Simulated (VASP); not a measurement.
In2GeO4:

```
In Ge O
1.0
     4.67419    0.00000    0.00000
     0.00000    4.67419    0.00000
     0.00000    0.00000    4.71647
In Ge O
2 1 4
Direct
  0.00000 0.50000 0.50000
  0.50000 0.00000 0.50000
  0.00000 0.00000 0.00000
  0.25500 0.25500 0.27500
  0.25500 0.74500 0.72500
  0.74500 0.74500 0.27500
  0.74500 0.25500 0.72500
```

The cell was built by a generator and needn't be a form met in nature.

- Program: VASP 6.6.1
- Task: relaxation of cell and atoms
- Functional: PBE
- Potentials or basis: VASP PAW PBE potentials, release 64 (In_d, Ge_d, O)
- Cutoff: 520 eV
- k mesh: 3 × 3 × 3
- Occupations: gaussian, width 0.15 eV
- Spin: no spin polarisation

At the start: pressure 24.7 GPa; volume 14.72 Å³/atom.

How do energy, volume and symmetry change on relaxing?

Over 23 steps the energy falls by 326.1 meV/atom and the volume is 17.38 Å³/atom (+18.1 %); space group P-42m (No. 111, to 0.05 Å).

Step by step:
| step | energy change (eV) | largest force (eV/Å) | pressure (GPa) | volume (Å³) |
| --- | --- | --- | --- | --- |
| 1 | 0.0000 | 2.3863 | 24.72 | 103.05 |
| 2 | -0.2665 | 1.4859 | -13.73 | 140.76 |
| 3 | -1.3969 | 0.7734 | -1.27 | 120.60 |
| 4 | -1.3986 | 0.7574 | -1.50 | 119.94 |
| 5 | -1.0973 | 1.1740 | 9.71 | 111.28 |
| 6 | -1.3975 | 0.7621 | 0.49 | 119.16 |
| 7 | -1.3988 | 0.7717 | -0.49 | 119.54 |
| 8 | -1.4920 | 0.6187 | 0.18 | 119.39 |
| 9 | -1.6815 | 0.3780 | 0.70 | 118.96 |
| 10 | -2.0447 | 0.7909 | 2.67 | 118.08 |
| 11 | 6.6453 | 17.1707 | 42.49 | 116.32 |
| 12 | -2.0537 | 0.8079 | 2.82 | 118.04 |
| 13 | -0.9549 | 4.0866 | 13.06 | 117.18 |
| 14 | -2.0696 | 0.7826 | 4.22 | 117.98 |
| 15 | -2.0703 | 0.6645 | 4.18 | 117.83 |
| 16 | -2.0768 | 0.7023 | 3.61 | 117.90 |
| 17 | -2.1329 | 0.5528 | 2.59 | 119.92 |
| 18 | -2.1359 | 0.5703 | 2.00 | 120.43 |
| 19 | -2.1773 | 0.4281 | 1.28 | 121.56 |
| 20 | -2.2060 | 0.3267 | -0.67 | 123.06 |
| 21 | -2.2096 | 0.3263 | -1.06 | 123.65 |
| 22 | -2.2359 | 0.2666 | -1.01 | 123.17 |
| 23 | -2.2826 | 0.0719 | 0.29 | 121.67 |

Final structure:
```
In Ge O
1.0
     5.02796    0.00000    0.00000
     0.00000    5.02796    0.00000
     0.00000    0.00000    4.81295
In Ge O
2 1 4
Cartesian
  0.0000 2.5140 2.4065
  2.5140 0.0000 2.4065
  0.0000 0.0000 0.0000
  1.0227 1.0227 1.1015
  1.0227 4.0053 3.7114
  4.0053 4.0053 1.1015
  4.0053 1.0227 3.7114
```

Caveat: the k mesh is coarse (spacing up to 0.45 Å⁻¹), so the values aren't converged; the volume moved by over 15 % at a fixed basis, so the end points are rough; the relaxation stopped at a loose force limit of 0.08 eV/Å, so its end isn't a converged minimum.

The PBE cell relaxation behind this (7 atoms in its input) took 4.7 min of wall time on one MPI rank of Intel Xeon Platinum 8375C (Ice Lake). Launch command: `mpirun -np 1 vasp_std > vasp.out`. The host was shared with other jobs, which can slow a run.
